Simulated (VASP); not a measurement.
# Ca3Sc (Pm-3m) in VASP: notebook

Runs on Ca3Sc. Level: PBEsol. Tasks: single point.

Everything below comes from runs of VASP 6.6.1. Logs are shortened: lines on timing, memory, paths and dates and some standing lists are left out, and cuts for length are marked.

## 1. The cell of the first run

It takes space group Pm-3m (No. 221, cubic). The conventional cell has a = 5.193 Å, b = 5.193 Å, c = 5.193 Å, α = 90.00°, β = 90.00°, γ = 90.00°. Within 4.8 Å of Sc (site symmetry m-3m) lie 12 Ca at 3.67 Å. Ca (site symmetry 4/mmm) has 4 Sc at 3.67 Å and 8 Ca at 3.67 Å within 4.8 Å.

## 2. Single point, PBEsol

The input, INCAR:

```
PREC = Accurate
ENCUT = 520
EDIFF = 1E-6
ISMEAR = 1
SIGMA = 0.05
LREAL = F
LASPH = T
NELM = 60
ALGO = Normal
ISIF = 2
LWAVE = F
LCHARG = T
GGA = PS
LELF = T
LVHAR = T
NBANDS = 28
```

The input, KPOINTS:

```
Automatic mesh
0
Gamma
  4 4 4
```

The input, POSCAR:

```
Ca3Sc
1.0
    5.1926439238      0.0000000000      0.0000000000
    0.0000000000      5.1926439238      0.0000000000
    0.0000000000      0.0000000000      5.1926439238
Sc Ca
1 3
Direct
    0.0000000000      0.0000000000      0.0000000000
    0.0000000000      0.5000000000      0.5000000000
    0.5000000000      0.0000000000      0.5000000000
    0.5000000000      0.5000000000      0.0000000000
```

Potentials or basis: VASP PAW PBE potentials, release 64 (Sc_sv, Ca_sv).

Started as:

```sh
$ cat potpaw_PBE.64/Sc_sv/POTCAR potpaw_PBE.64/Ca_sv/POTCAR > POTCAR
$ mpirun -np 1 vasp_std > vasp.out
```

OUTCAR:

```text
PREC = Accurate
   ENCUT = 520
   EDIFF = 1E-6
   ISMEAR = 1
   LREAL = F
   LASPH = T
   NELM = 60
   ISIF = 2
   GGA = PS

 ion  position               nearest neighbor table
   1  0.000  0.000  0.000-
   2  0.000  0.500  0.500-
   3  0.500  0.000  0.500-
   4  0.500  0.500  0.000-

  LATTYP: Found a simple cubic cell.
 ALAT       =     5.1926439238

  Lattice vectors:

 A1 = (   5.1926439238,   0.0000000000,   0.0000000000)
 A2 = (   0.0000000000,   5.1926439238,   0.0000000000)
 A3 = (   0.0000000000,   0.0000000000,   5.1926439238)

Analysis of symmetry for initial positions (statically):
=====================================================================
 Subroutine PRICEL returns:
 Original cell was already a primitive cell.

 Routine SETGRP: Setting up the symmetry group for a
 simple cubic supercell.

 Subroutine GETGRP returns: Found 48 space group operations
 (whereof 48 operations were pure point group operations)
 out of a pool of 48 trial point group operations.

The static configuration has the point symmetry O_h .

Analysis of symmetry for dynamics (positions and initial velocities):
=====================================================================
 Subroutine PRICEL returns:
 Original cell was already a primitive cell.

 Routine SETGRP: Setting up the symmetry group for a
 simple cubic supercell.

 Subroutine GETGRP returns: Found 48 space group operations
 (whereof 48 operations were pure point group operations)
 out of a pool of 48 trial point group operations.

The dynamic configuration has the point symmetry O_h .

 Subroutine INISYM returns: Found 48 space group operations
 (whereof 48 operations are pure point group operations),
 and found     1 'primitive' translations

----------------------------------------------------------------------------------------

                                     Primitive cell

  volume of cell :     140.0121

  direct lattice vectors                    reciprocal lattice vectors
     5.192643924  0.000000000  0.000000000     0.192580122  0.000000000  0.000000000
     0.000000000  5.192643924  0.000000000     0.000000000  0.192580122  0.000000000
     0.000000000  0.000000000  5.192643924     0.000000000  0.000000000  0.192580122

  length of vectors
     5.192643924  5.192643924  5.192643924     0.192580122  0.192580122  0.192580122

  position of ions in fractional coordinates (direct lattice)
     0.000000000  0.000000000  0.000000000
     0.000000000  0.500000000  0.500000000
     0.500000000  0.000000000  0.500000000
     0.500000000  0.500000000  0.000000000

  ion indices of the primitive-cell ions
   primitive index   ion index
                 1           1
                 2           2
                 3           3
                 4           4

----------------------------------------------------------------------------------------

 KPOINTS: Automatic mesh

Automatic generation of k-mesh.
 Grid dimensions read from file:
 generate k-points for:    4    4    4

 Generating k-lattice:

  Cartesian coordinates                     Fractional coordinates (reciprocal lattice)
     0.048145030  0.000000000  0.000000000     0.250000000  0.000000000  0.000000000
     0.000000000  0.048145030  0.000000000     0.000000000  0.250000000  0.000000000
     0.000000000  0.000000000  0.048145030     0.000000000  0.000000000  0.250000000

  Length of vectors
     0.048145030  0.048145030  0.048145030

  Shift w.r.t. Gamma in fractional coordinates (k-lattice)
     0.000000000  0.000000000  0.000000000

 Subroutine IBZKPT returns following result:
 ===========================================

 Found     10 irreducible k-points:

 Following reciprocal coordinates:
            Coordinates               Weight
  0.000000  0.000000  0.000000      1.000000
  0.250000  0.000000  0.000000      6.000000
  0.500000  0.000000  0.000000      3.000000
  0.250000  0.250000  0.000000     12.000000
  0.500000  0.250000  0.000000     12.000000
  0.500000  0.500000  0.000000      3.000000
  0.250000  0.250000  0.250000      8.000000
  0.500000  0.250000  0.250000     12.000000
  0.500000  0.500000  0.250000      6.000000
  0.500000  0.500000  0.500000      1.000000
   k-points           NKPTS =     10   k-points in BZ     NKDIM =     10   number of bands    NBANDS=     28
   number of dos      NEDOS =    301   number of ions     NIONS =      4
   total plane-waves  NPLWV =  64000
   dimension x,y,z NGX =    40 NGY =   40 NGZ =   40
   dimension x,y,z NGXF=    80 NGYF=   80 NGZF=   80
   ions per type =               1   3
   NGX,Y,Z   is equivalent  to a cutoff of  12.81, 12.81, 12.81 a.u.
   NGXF,Y,Z  is equivalent  to a cutoff of  25.61, 25.61, 25.61 a.u.
 SYSTEM =  unknown system
   PREC   = accura    normal or accurate (medium, high low for compatibility)
   ISTART =      0    job   : 0-new  1-cont  2-samecut
   ICHARG =      2    charge: 1-file 2-atom 10-const
   ISPIN  =      1    spin polarized calculation?
   LNONCOLLINEAR =      F non collinear calculations
   LSORBIT =      F    spin-orbit coupling
   LASPH  =      T    aspherical Exc in radial PAW
   ENCUT  =  520.0 eV  38.22 Ry    6.18 a.u.   9.65  9.65  9.65*2*pi/ulx,y,z
   NELM   =     60;   NELMIN=  2; NELMDL= -5     # of ELM steps
   EDIFF  = 0.1E-05   stopping-criterion for ELM
   LREAL  =      F    real-space projection
[... 7 lines left out ...]
   TEBEG  =    0.0;   TEEND  =   0.0 temperature during run
   PSTRESS=    0.0 pullay stress
   NELECT =      41.0000    total number of electrons
   NUPDOWN=      -1.0000    fix difference up-down
   EMIN   =  10.00;   EMAX   =-10.00  energy-range for DOS
   EFERMI =   0.00;   METHOD = LEGACY
   ISMEAR =     1;   SIGMA  =   0.05  broadening in eV -4-tet -1-fermi 0-gaus
   EFERMI_NEDOS =   21; number of points for ismear=-14 and -15
   IALGO  =     38    algorithm
   IMIX   =      4    mixing-type and parameters
     AMIX     =   0.40;   BMIX     =  1.00
     AMIX_MAG =   1.60;   BMIX_MAG =  1.00
  volume/ion in A,a.u.               =      35.00       236.21
  Fermi-wavevector in a.u.,A,eV,Ry     =   1.087129  2.054375 16.080025  1.181849
  Thomas-Fermi vector in A             =   2.223281
   LORBIT       =      0    0 simple, 1 ext, 2 COOP (PROOUT), +10 PAW based schemes
   GGA     = PS    functional components
   LHFCALC =     F    Hartree Fock is set to
   AEXX    =    0.0000 exact exchange contribution
   IVDW    =     0    specifies the selected vdW correction
   LEPSILON=     F    determine dielectric tensor
   LRPA    =     F    only Hartree local field effects (RPA)
 non-spin polarized calculation
 Methfessel and Paxton  Order N= 1 SIGMA  =   0.05
  energy-cutoff  :      520.00
  volume of cell :      140.01
 maximum number of plane-waves:      3840
 NGX is ok and might be reduce to    40
   NGX = 19   NGY = 19   NGZ = 19

 number of electron      41.0000007 magnetization

 Free energy of the ion-electron system (eV)
  ---------------------------------------------------
  ext. energy  EPLUGINS =         0.00000000
  ---------------------------------------------------
  free energy    TOTEN  =       -12.20170197 eV

  energy without entropy =      -12.19857533  energy(sigma->0) =      -12.20065976

 E-fermi :   2.4914     XC(G=0):  -8.4839

 val. band max:        2.4292836150   @ k =   0.5000   0.5000   0.5000
 cond. band min:       2.5046900627   @ k =   0.2500   0.2500   0.2500
 fundamental gap:      0.0754064477
 Fermi energy:         2.4913993661

 k-point     1 :       0.0000    0.0000    0.0000
  band No.  band energies     occupation
      1     -47.8724      2.00000
      2     -38.8523      2.00000
      3     -38.8196      2.00000
      4     -38.8196      2.00000
      5     -26.5576      2.00000
      6     -26.5576      2.00000
[... 20 lines left out ...]
     27       4.4814      0.00000
     28       4.4814      0.00000

 k-point     2 :       0.2500    0.0000    0.0000
  band No.  band energies     occupation
      1     -47.8724      2.00000
      2     -38.8481      2.00000
      3     -38.8237      2.00000
      4     -38.8196      2.00000
      5     -26.5578      2.00000
      6     -26.5575      2.00000
[... 20 lines left out ...]
     27       4.2358      0.00000
     28       4.6654      0.00000

 k-point     3 :       0.5000    0.0000    0.0000
  band No.  band energies     occupation
      1     -47.8724      2.00000
      2     -38.8414      2.00000
      3     -38.8304      2.00000
      4     -38.8195      2.00000
      5     -26.5581      2.00000
      6     -26.5574      2.00000
[... 20 lines left out ...]
     27       3.9160      0.00000
     28       4.9155      0.00000

 k-point     4 :       0.2500    0.2500    0.0000
  band No.  band energies     occupation
      1     -47.8724      2.00000
      2     -38.8444      2.00000
      3     -38.8250      2.00000
      4     -38.8219      2.00000
      5     -26.5579      2.00000
      6     -26.5578      2.00000
[... 20 lines left out ...]
     27       4.0551      0.00000
     28       4.5453      0.00000

 k-point     5 :       0.5000    0.2500    0.0000
  band No.  band energies     occupation
      1     -47.8724      2.00000
      2     -38.8381      2.00000
      3     -38.8304      2.00000
      4     -38.8227      2.00000
      5     -26.5581      2.00000
      6     -26.5578      2.00000
[... 20 lines left out ...]
     27       3.7663      0.00000
     28       4.3427      0.00000

 k-point     6 :       0.5000    0.5000    0.0000
  band No.  band energies     occupation
      1     -47.8724      2.00000
      2     -38.8304      2.00000
      3     -38.8304      2.00000
      4     -38.8304      2.00000
      5     -26.5582      2.00000
      6     -26.5582      2.00000
[... 20 lines left out ...]
     27       3.6472      0.00000
     28       4.0987      0.00000

 k-point     7 :       0.2500    0.2500    0.2500
  band No.  band energies     occupation
      1     -47.8724      2.00000
      2     -38.8413      2.00000
      3     -38.8250      2.00000
      4     -38.8250      2.00000
      5     -26.5579      2.00000
      6     -26.5579      2.00000
[... 20 lines left out ...]
     27       4.0327      0.00000
     28       4.6161      0.00000

 k-point     8 :       0.5000    0.2500    0.2500
  band No.  band energies     occupation
      1     -47.8724      2.00000
      2     -38.8358      2.00000
      3     -38.8304      2.00000
      4     -38.8249      2.00000
      5     -26.5582      2.00000
      6     -26.5579      2.00000
[... 20 lines left out ...]
     27       3.8084      0.00000
     28       4.4544      0.00000

 k-point     9 :       0.5000    0.5000    0.2500
  band No.  band energies     occupation
      1     -47.8724      2.00000
      2     -38.8303      2.00000
      3     -38.8303      2.00000
      4     -38.8303      2.00000
      5     -26.5584      2.00000
      6     -26.5584      2.00000
[... 20 lines left out ...]
     27       3.9896      0.00000
     28       4.2244      0.00000

 k-point    10 :       0.5000    0.5000    0.5000
  band No.  band energies     occupation
      1     -47.8724      2.00000
      2     -38.8303      2.00000
      3     -38.8303      2.00000
      4     -38.8303      2.00000
      5     -26.5585      2.00000
      6     -26.5585      2.00000
[... 20 lines left out ...]
     27       4.1422      0.00000
     28       4.1422      0.00000

------------------------ aborting loop because EDIFF is reached ----------------------------------------

  FORCE on cell =-STRESS in cart. coord.  units (eV):
  Direction    XX          YY          ZZ          XY          YZ          ZX
  --------------------------------------------------------------------------------------
  -------------------------------------------------------------------------------------
  Total        0.3386047      0.3386047      0.3386047     -0.0000000     -0.0000000      0.0000000
  in kB        3.8746982      3.8746982      3.8746982     -0.0000000     -0.0000000      0.0000000
  external PRESSURE =       3.8746982 kB  Pullay stress =       0.0000000 kB

 VOLUME and BASIS-vectors are now :
 -----------------------------------------------------------------------------
  energy-cutoff  :      520.00
  volume of cell :      140.01
      direct lattice vectors                 reciprocal lattice vectors
     5.192643924  0.000000000  0.000000000     0.192580122  0.000000000  0.000000000
     0.000000000  5.192643924  0.000000000     0.000000000  0.192580122  0.000000000
     0.000000000  0.000000000  5.192643924     0.000000000  0.000000000  0.192580122

 POSITION                                       TOTAL-FORCE (eV/Angst)
 -----------------------------------------------------------------------------------
      0.00000      0.00000      0.00000         0.000000      0.000000      0.000000
      0.00000      2.59632      2.59632         0.000000      0.000000      0.000000
      2.59632      0.00000      2.59632         0.000000      0.000000      0.000000
      2.59632      2.59632      0.00000         0.000000      0.000000      0.000000
 -----------------------------------------------------------------------------------
    total drift:                                0.000000     -0.000000     -0.000000

  FREE ENERGIE OF THE ION-ELECTRON SYSTEM (eV)
  ---------------------------------------------------
  free  energy   TOTEN  =       -12.2017019717 eV

  energy  without entropy=      -12.1985753315  energy(sigma->0) =      -12.20065976
```

It took 89 s on 1 thread of AMD EPYC 7R13, shared host; peak memory 0.22 GiB.

Results:

| Item | Value |
| --- | --- |
| Free energy | -12.2017 eV |
| Pressure | 0.4 GPa |
| Band gap on the k mesh | zero (an odd number of electrons rules out a gap without spin polarisation) |

Caveat: the PAW data sets were made with another functional, which shifts forces and pressure a little.

[end of part 1 of 2]

The gap in the log of VASP goes by the Fermi energy; the results here count the filled bands.